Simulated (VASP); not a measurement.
These are LDA (Ceperley-Alder, Perdew-Zunger), VASP's LDA PAW potentials (set 64) (plane waves; VASP) values and carry that method's errors.

The input files of a VASP run:

INCAR:
```
# general
SYSTEM   =  WO3
PREC     =  Accurate
ENCUT    =  520   # plane-wave cut-off (eV)
LREAL    =  .FALSE.
LASPH    =  .TRUE.   # aspherical one-centre terms

# electronic loop
EDIFF    =  1E-8
NELM     =  100   # most electronic steps
ALGO     =  Normal
LMAXMIX  =  6   # l cut-off of mixed one-centre charges

# smearing
ISMEAR   =  0   # Gaussian
SIGMA    =  0.05

# ions
IBRION   =  1
NSW      =  30   # most ionic steps
ISIF     =  2   # forces and stress, cell fixed
EDIFFG   =  -0.001

# output
LWAVE    =  .FALSE.
LCHARG   =  .FALSE.
```

**POSCAR**
```
WO3
1
    3.7896609186     0.0000000000     0.0000000000
    0.0000000000     3.7896609186     0.0000000000
    0.0000000000     0.0000000000     3.7896609186
W O
1 3
Direct
  0.0000000000   0.0000000000   0.0000000000
  0.0000000000   0.0000000000   0.5000000000
  0.5000000000   0.0000000000   0.0000000000
  0.0000000000   0.5000000000   0.0000000000
```

KPOINTS:
```
Regular mesh
0
G
 5 5 5
```

POTCAR, in this order: W_sv O (LDA.64 set). Program: vasp_std.

### Question
Predict the energy per atom (σ→0).

### Answer

```json
{
 "energy per atom (σ→0)": "-9.926 eV/atom"
}
```

**OSZICAR**
```
...
DAV:   9    -0.397045892634E+02    0.41965E-01   -0.12228E-01   452   0.362E+00    0.337E-01
DAV:  10    -0.397038933883E+02    0.69588E-03   -0.46896E-03   464   0.699E-01    0.884E-02
DAV:  11    -0.397038946565E+02   -0.12682E-05   -0.19494E-04   496   0.117E-01    0.222E-02
DAV:  12    -0.397039020480E+02   -0.73915E-05   -0.10678E-05   444   0.314E-02    0.582E-03
DAV:  13    -0.397039027844E+02   -0.73637E-06   -0.59551E-07   488   0.688E-03    0.233E-03
DAV:  14    -0.397039028687E+02   -0.84274E-07   -0.93878E-08   444   0.287E-03    0.173E-03
DAV:  15    -0.397039028614E+02    0.72400E-08   -0.12569E-08   364   0.143E-03
   1 F= -.39703903E+02 E0= -.39703903E+02  d E =-.397039E+02
```

The structure comes from a computed database's WO3 entry (Pm-3m); how it stands against other phases isn't given here. It was relaxed first. The start is the result of an earlier pass.
